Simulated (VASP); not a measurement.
Calculation: PBEsol GGA, VASP's PBE PAW potentials (set 64) (plane waves; VASP).

VASP ran on this input.

**KPOINTS**
```
kpoints
0
Gamma
 9 9 5
0 0 0
```

**INCAR**
```
# general
SYSTEM   =  SnS2
PREC     =  Accurate
ENCUT    =  400   # plane-wave cut-off (eV)
LREAL    =  .False.   # projection in real space or not
LASPH    =  .True.   # aspherical one-centre terms

# electronic loop
EDIFF    =  1E-7   # SCF stop (eV)
NELM     =  100   # most electronic steps
ALGO     =  Normal   # blocked Davidson
LMAXMIX  =  4

# smearing
ISMEAR   =  -5   # tetrahedra, Bloechl

# functional
GGA      =  PS   # PBEsol

# ions
ISIF     =  2

# output
LWAVE    =  .False.
LCHARG   =  .True.
LORBIT   =  11
NEDOS    =  601
```

POSCAR:
```
SnS2
3.6511130
  0.5000000216  -0.8660255168   0.0000000000
  0.5000000216   0.8660255168   0.0000000000
  0.0000000000   0.0000000000   1.6554046604
Sn S
1 2
Cart
  0.0000000000   0.0000000000   0.0000000000
  0.5000000216   0.2886757496   0.4035770042
  0.5000000216  -0.2886757496   1.2518276562
```

POTCAR, in this order: Sn_d S (PBE.64 set). Program: vasp_std.

Task: What will the output report for the number of irreducible k-points (NKPTS), number of bands (NBANDS), largest plane-wave count, number of space-group operations, FFT grid (NGX, NGY, NGZ)?

Result: 
The number of irreducible k-points (NKPTS) is 50 and the number of bands (NBANDS) comes out as 17. The largest plane-wave count is 1296. The number of space-group operations is 12 and the FFT grid (NGX, NGY, NGZ) is 24 × 24 × 40.

The compound is SnS2 in the 1T layered structure. It was relaxed first.
